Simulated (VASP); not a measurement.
# NaI (F-43m) in VASP: further runs

Runs on NaI. Level: PBEsol. Tasks: single point, relaxation of cell and atoms.

All numbers are computed with VASP 6.6.1; they aren't measurements. Logs are shortened: lines on timing, memory, paths and dates and some standing lists are left out, and cuts for length are marked.

## (1) Starting point

Symmetry: F-43m, No. 216, cubic system. Conventional cell: a = 7.059 Å, b = 7.059 Å, c = 7.059 Å, α = 90.00°, β = 90.00°, γ = 90.00°. Na (site symmetry -43m) is surrounded by 4 I at 3.06 Å. I (site symmetry -43m) has 4 Na at 3.06 Å as nearest neighbours.

The cell was built by a generator and needn't be a form met in nature.

## (2) Single point, PBEsol

INCAR reads:

```
SYSTEM = NaI
PREC = Accurate
ENCUT = 520
EDIFF = 1E-6
ISMEAR = 0
SIGMA = 0.02
LREAL = .FALSE.
LASPH = .TRUE.
NELM = 100
ALGO = Normal
ISIF = 2
LWAVE = .FALSE.
LCHARG = .FALSE.
GGA = PS
NBANDS = 14
```

KPOINTS reads:

```
regular mesh
0
G
  6 6 6
  0 0 0
```

POSCAR reads:

```
NaI
1.0
    0.0000000000      3.5292736210      3.5292736210
    3.5292736210      0.0000000000      3.5292736210
    3.5292736210      3.5292736210      0.0000000000
Na I
1 1
Direct
    0.0000000000      0.0000000000      0.0000000000
    0.2500000000      0.2500000000      0.2500000000
```

Potentials or basis: VASP PAW PBE potentials, release 64 (Na_pv, I).

Run with:

```console
> cat potpaw_PBE.64/Na_pv/POTCAR potpaw_PBE.64/I/POTCAR > POTCAR
> mpirun -np 1 vasp_std > vasp.out
```

OUTCAR:

```text
SYSTEM = NaI
   PREC = Accurate
   ENCUT = 520
   EDIFF = 1E-6
   ISMEAR = 0
   LREAL = .FALSE.
   LASPH = .TRUE.
   NELM = 100
   ISIF = 2
   GGA = PS

 ion  position               nearest neighbor table
   1  0.000  0.000  0.000-   2 3.06   2 3.06   2 3.06   2 3.06
   2  0.250  0.250  0.250-   1 3.06   1 3.06   1 3.06   1 3.06

  LATTYP: Found a face centered cubic cell.
 ALAT       =     7.0585472420

  Lattice vectors:

 A1 = (   0.0000000000,   3.5292736210,   3.5292736210)
 A2 = (   3.5292736210,   0.0000000000,   3.5292736210)
 A3 = (   3.5292736210,   3.5292736210,   0.0000000000)

Analysis of symmetry for initial positions (statically):
=====================================================================
 Subroutine PRICEL returns:
 Original cell was already a primitive cell.

 Routine SETGRP: Setting up the symmetry group for a
 face centered cubic supercell.

 Subroutine GETGRP returns: Found 24 space group operations
 (whereof 24 operations were pure point group operations)
 out of a pool of 48 trial point group operations.

The static configuration has the point symmetry T_d .

Analysis of symmetry for dynamics (positions and initial velocities):
=====================================================================
 Subroutine PRICEL returns:
 Original cell was already a primitive cell.

 Routine SETGRP: Setting up the symmetry group for a
 face centered cubic supercell.

 Subroutine GETGRP returns: Found 24 space group operations
 (whereof 24 operations were pure point group operations)
 out of a pool of 48 trial point group operations.

The dynamic configuration has the point symmetry T_d .

 Subroutine INISYM returns: Found 24 space group operations
 (whereof 24 operations are pure point group operations),
 and found     1 'primitive' translations

----------------------------------------------------------------------------------------

                                     Primitive cell

  volume of cell :      87.9197

  direct lattice vectors                    reciprocal lattice vectors
     0.000000000  3.529273621  3.529273621    -0.141672212  0.141672212  0.141672212
     3.529273621  0.000000000  3.529273621     0.141672212 -0.141672212  0.141672212
     3.529273621  3.529273621  0.000000000     0.141672212  0.141672212 -0.141672212

  length of vectors
     4.991146620  4.991146620  4.991146620     0.245383469  0.245383469  0.245383469

  position of ions in fractional coordinates (direct lattice)
     0.000000000  0.000000000  0.000000000
     0.250000000  0.250000000  0.250000000

  ion indices of the primitive-cell ions
   primitive index   ion index
                 1           1
                 2           2

----------------------------------------------------------------------------------------

 KPOINTS: regular mesh

Automatic generation of k-mesh.
 Grid dimensions read from file:
 generate k-points for:    6    6    6

 Generating k-lattice:

  Cartesian coordinates                     Fractional coordinates (reciprocal lattice)
    -0.023612035  0.023612035  0.023612035     0.166666667  0.000000000  0.000000000
     0.023612035 -0.023612035  0.023612035     0.000000000  0.166666667  0.000000000
     0.023612035  0.023612035 -0.023612035     0.000000000  0.000000000  0.166666667

  Length of vectors
     0.040897245  0.040897245  0.040897245

  Shift w.r.t. Gamma in fractional coordinates (k-lattice)
     0.000000000  0.000000000  0.000000000

 Subroutine IBZKPT returns following result:
 ===========================================

 Found     16 irreducible k-points:

 Following reciprocal coordinates:
            Coordinates               Weight
  0.000000  0.000000  0.000000      1.000000
  0.166667  0.000000  0.000000      8.000000
  0.333333  0.000000  0.000000      8.000000
  0.500000  0.000000  0.000000      4.000000
  0.166667  0.166667  0.000000      6.000000
  0.333333  0.166667  0.000000     24.000000
[... 8 lines left out ...]
 -0.333333  0.333333  0.166667     24.000000
 -0.333333  0.500000  0.166667     12.000000
   k-points           NKPTS =     16   k-points in BZ     NKDIM =     16   number of bands    NBANDS=     14
   number of dos      NEDOS =    301   number of ions     NIONS =      2
   total plane-waves  NPLWV =  64000
   dimension x,y,z NGX =    40 NGY =   40 NGZ =   40
   dimension x,y,z NGXF=    80 NGYF=   80 NGZF=   80
   ions per type =               1   1
   NGX,Y,Z   is equivalent  to a cutoff of  13.32, 13.32, 13.32 a.u.
   NGXF,Y,Z  is equivalent  to a cutoff of  26.65, 26.65, 26.65 a.u.
 SYSTEM =  NaI
   PREC   = accura    normal or accurate (medium, high low for compatibility)
   ISTART =      0    job   : 0-new  1-cont  2-samecut
   ICHARG =      2    charge: 1-file 2-atom 10-const
   ISPIN  =      1    spin polarized calculation?
   LNONCOLLINEAR =      F non collinear calculations
   LSORBIT =      F    spin-orbit coupling
   LASPH  =      T    aspherical Exc in radial PAW
   ENCUT  =  520.0 eV  38.22 Ry    6.18 a.u.   9.28  9.28  9.28*2*pi/ulx,y,z
   NELM   =    100;   NELMIN=  2; NELMDL= -5     # of ELM steps
   EDIFF  = 0.1E-05   stopping-criterion for ELM
   LREAL  =      F    real-space projection
   EDIFFG = 0.1E-04   stopping-criterion for IOM
   NSW    =      0    number of steps for IOM
   IBRION =     -1    ionic relax: 0-MD 1-quasi-New 2-CG
   NFREE  =      0    steps in history (QN), initial steepest desc. (CG)
   ISIF   =      2    stress and relaxation
   ISYM   =      2    0-nonsym 1-usesym 2-fastsym
   POTIM  = 0.5000    time-step for ionic-motion
   TEBEG  =    0.0;   TEEND  =   0.0 temperature during run
   PSTRESS=    0.0 pullay stress
   NELECT =      14.0000    total number of electrons
   NUPDOWN=      -1.0000    fix difference up-down
   EMIN   =  10.00;   EMAX   =-10.00  energy-range for DOS
   EFERMI =   0.00;   METHOD = LEGACY
   ISMEAR =     0;   SIGMA  =   0.02  broadening in eV -4-tet -1-fermi 0-gaus
   EFERMI_NEDOS =   21; number of points for ismear=-14 and -15
   IALGO  =     38    algorithm
   IMIX   =      4    mixing-type and parameters
     AMIX     =   0.40;   BMIX     =  1.00
     AMIX_MAG =   1.60;   BMIX_MAG =  1.00
  volume/ion in A,a.u.               =      43.96       296.66
  Fermi-wavevector in a.u.,A,eV,Ry     =   0.887338  1.676825 10.712790  0.787368
  Thomas-Fermi vector in A             =   2.008622
   LORBIT       =      0    0 simple, 1 ext, 2 COOP (PROOUT), +10 PAW based schemes
   GGA     = PS    functional components
   LHFCALC =     F    Hartree Fock is set to
   AEXX    =    0.0000 exact exchange contribution
   IVDW    =     0    specifies the selected vdW correction
   LEPSILON=     F    determine dielectric tensor
   LRPA    =     F    only Hartree local field effects (RPA)
 non-spin polarized calculation
 Gauss-broadening in eV      SIGMA  =   0.02
  energy-cutoff  :      520.00
  volume of cell :       87.92
 maximum number of plane-waves:      2421
 NGX is ok and might be reduce to    40
   NGX = 19   NGY = 19   NGZ = 19

 number of electron      14.0000004 magnetization

 Free energy of the ion-electron system (eV)
  ---------------------------------------------------
  ext. energy  EPLUGINS =         0.00000000
  ---------------------------------------------------
  free energy    TOTEN  =        -5.49559845 eV

  energy without entropy =       -5.49559845  energy(sigma->0) =       -5.49559845

 E-fermi :  -0.9827     XC(G=0):  -6.6225

 val. band max:       -1.1281477349   @ k =   0.0000   0.0000   0.0000
 cond. band min:       2.6133936118   @ k =   0.0000   0.0000   0.0000
 fundamental gap:      3.7415413467
 Fermi energy:        -0.9827213040

 k-point     1 :       0.0000    0.0000    0.0000
  band No.  band energies     occupation
      1     -23.0339      2.00000
      2     -23.0339      2.00000
      3     -23.0339      2.00000
      4     -11.6075      2.00000
      5      -1.1281      2.00000
      6      -1.1281      2.00000
      7      -1.1281      2.00000
      8       2.6134      0.00000
      9       6.7408      0.00000
     10       6.7408      0.00000
     11       6.7408      0.00000
     12       8.5375      0.00000
     13       8.5375      0.00000
     14       9.8431      0.00000

 k-point     2 :       0.1667    0.0000    0.0000
  band No.  band energies     occupation
      1     -23.0346      2.00000
      2     -23.0340      2.00000
      3     -23.0340      2.00000
      4     -11.5745      2.00000
      5      -1.5304      2.00000
      6      -1.1639      2.00000
      7      -1.1639      2.00000
      8       3.2061      0.00000
      9       6.3815      0.00000
     10       6.8917      0.00000
     11       6.8917      0.00000
     12       8.1263      0.00000
     13       8.1263      0.00000
     14       9.5783      0.00000

 k-point     3 :       0.3333    0.0000    0.0000
  band No.  band energies     occupation
      1     -23.0361      2.00000
      2     -23.0342      2.00000
      3     -23.0342      2.00000
      4     -11.5070      2.00000
      5      -2.1409      2.00000
      6      -1.2324      2.00000
      7      -1.2324      2.00000
      8       4.0429      0.00000
      9       6.2748      0.00000
     10       6.6852      0.00000
     11       6.6852      0.00000
     12       8.7548      0.00000
     13       8.7548      0.00000
     14       9.0359      0.00000
[... 188 lines left out ...]
 k-point    15 :      -0.3333    0.3333    0.1667
  band No.  band energies     occupation
      1     -23.0366      2.00000
      2     -23.0350      2.00000
      3     -23.0346      2.00000
      4     -11.4392      2.00000
      5      -2.1271      2.00000
      6      -1.7909      2.00000
      7      -1.4586      2.00000
      8       5.0609      0.00000
      9       5.5151      0.00000
     10       6.4906      0.00000
     11       7.3058      0.00000
     12       8.6275      0.00000
     13       9.8198      0.00000
     14      10.6223      0.00000

 k-point    16 :      -0.3333    0.5000    0.1667
  band No.  band energies     occupation
      1     -23.0368      2.00000
      2     -23.0350      2.00000
      3     -23.0348      2.00000
      4     -11.4281      2.00000
      5      -2.1400      2.00000
      6      -1.7486      2.00000
      7      -1.5821      2.00000
      8       4.5377      0.00000
      9       5.6345      0.00000
     10       7.0192      0.00000
     11       7.2670      0.00000
     12       9.5169      0.00000
     13      10.2880      0.00000
     14      10.6757      0.00000

------------------------ aborting loop because EDIFF is reached ----------------------------------------

  FORCE on cell =-STRESS in cart. coord.  units (eV):
  Direction    XX          YY          ZZ          XY          YZ          ZX
  --------------------------------------------------------------------------------------
  -------------------------------------------------------------------------------------
  Total        0.0181571      0.0181571      0.0181571      0.0000000      0.0000000     -0.0000000
  in kB        0.3308797      0.3308797      0.3308797      0.0000000      0.0000000     -0.0000000
  external PRESSURE =       0.3308797 kB  Pullay stress =       0.0000000 kB

 VOLUME and BASIS-vectors are now :
 -----------------------------------------------------------------------------
  energy-cutoff  :      520.00
  volume of cell :       87.92
      direct lattice vectors                 reciprocal lattice vectors
     0.000000000  3.529273621  3.529273621    -0.141672212  0.141672212  0.141672212
     3.529273621  0.000000000  3.529273621     0.141672212 -0.141672212  0.141672212
     3.529273621  3.529273621  0.000000000     0.141672212  0.141672212 -0.141672212

 POSITION                                       TOTAL-FORCE (eV/Angst)
 -----------------------------------------------------------------------------------
      0.00000      0.00000      0.00000         0.000000     -0.000000      0.000000
      1.76464      1.76464      1.76464        -0.000000      0.000000     -0.000000
 -----------------------------------------------------------------------------------
    total drift:                               -0.000000     -0.000000     -0.000000

  FREE ENERGIE OF THE ION-ELECTRON SYSTEM (eV)
  ---------------------------------------------------
  free  energy   TOTEN  =        -5.4955984464 eV

  energy  without entropy=       -5.4955984464  energy(sigma->0) =       -5.49559845
```

Wall time 24 s (1 thread of AMD EPYC 7R13 (Zen 3), shared host); peak memory 0.2 GiB.

What came out:

```yaml
Free_energy: -5.4956 eV
Pressure: 0.0 GPa
Band_gap_on_the_k_mesh: 3.74 eV, direct
```

Levels at points of the mesh, in eV from the valence-band top:
| k point | band 3 | band 4 | band 5 | band 6 | band 7 | band 8 | band 9 | band 10 | band 11 | band 12 |
| --- | --- | --- | --- | --- | --- | --- | --- | --- | --- | --- |
| (0.00, 0.00, 0.00) | -21.91 | -10.48 | 0.00 | 0.00 | 0.00 | 3.74 | 7.87 | 7.87 | 7.87 | 9.67 |
| (0.50, 0.00, 0.00) | -21.91 | -10.34 | -1.27 | -0.14 | -0.14 | 5.36 | 7.62 | 7.62 | 7.65 | 10.50 |
| (0.50, 0.50, 0.00) | -21.91 | -10.30 | -1.17 | -0.41 | -0.41 | 5.08 | 6.16 | 9.02 | 10.42 | 10.42 |

Caveat: the PAW data sets were made with another functional, which shifts forces and pressure a little; spin-orbit coupling is left out, which moves the levels of the heavy elements.

## (3) Relaxation of cell and atoms, PBEsol

This run uses another cell than the first one, of 42.69 Å³/atom, 0.971 times its volume.

INCAR reads:

```
PREC = Accurate ; ENCUT = 600
EDIFF = 1E-6 ; ISMEAR = 0
SIGMA = 0.02 ; LREAL = F
LASPH = T ; NELM = 80
ALGO = Normal ; ISIF = 3
LWAVE = F ; LCHARG = F
GGA = PS ; IBRION = 2
NSW = 100 ; EDIFFG = -0.005
```

KPOINTS reads:

```
Automatic mesh
0
Gamma
  6 6 6
```

POSCAR reads:

```
NaI
1.0
    0.0000000000      3.4950500000      3.4950500000
    3.4950500000      0.0000000000      3.4950500000
    3.4950500000      3.4950500000      0.0000000000
Na I
1 1
Direct
    0.0000000000      0.0000000000      0.0000000000
    0.2500000000      0.2500000000      0.2500000000
```

Potentials or basis: VASP PAW PBE potentials, release 64 (Na_pv, I).

Run with:

```console
> cat potpaw_PBE.64/Na_pv/POTCAR potpaw_PBE.64/I/POTCAR > POTCAR
> mpirun -np 1 vasp_std > vasp.out
```

Wall time 78 s (1 thread of AMD EPYC 7R13 (Zen 3), shared host); peak memory 0.21 GiB.

Results (log left out):

```
Free energy                            : -5.4956 eV
Relaxed volume                         : 44.12 Å³/atom
Relaxed cell                           : a = 4.997 Å, b = 4.997 Å, c = 4.997 Å, α = 60.00°, β = 60.00°, γ = 60.00°
Space group after relaxing (to 0.05 Å) : F-43m (No. 216)
Energy gained by relaxing              : 1.6 meV/atom
Ionic steps                            : 4
Pressure after relaxing                : 0.0 GPa
Band gap on the k mesh                 : 3.74 eV, direct
```

Step by step:
```
step  energy change (eV)  largest force (eV/Å)  pressure (GPa)  volume (Å³)
   1              0.0000                0.0000            0.38        85.39
   2             -0.0023                0.0000            0.21        86.65
   3             -0.0028                0.0000           -0.13        89.28
   4             -0.0033                0.0000           -0.01        88.25
```

Final structure:
```yaml
crystal:
  lattice:
    - [0.00000, 3.53365, 3.53365]
    - [3.53365, 0.00000, 3.53365]
    - [3.53365, 3.53365, 0.00000]
  atoms:
    - { symbol: Na, position: [0.00000, 0.00000, 0.00000] }
    - { symbol: I, position: [0.25000, 0.25000, 0.25000] }
```

Levels at points of the mesh, in eV from the valence-band top:
```
           k point  band 4  band 5  band 6  band 7  band 8  band 9  band 10  band 11
(0.00, 0.00, 0.00)  -10.47    0.00    0.00    0.00    3.74    7.86     7.86     7.86
(0.50, 0.00, 0.00)  -10.34   -1.26   -0.14   -0.14    5.36    7.62     7.62     7.63
(0.50, 0.50, 0.00)  -10.30   -1.16   -0.41   -0.41    5.09    6.16     9.00    10.40
```

Caveat: the PAW data sets were made with another functional, which shifts forces and pressure a little; spin-orbit coupling is left out, which moves the levels of the heavy elements.
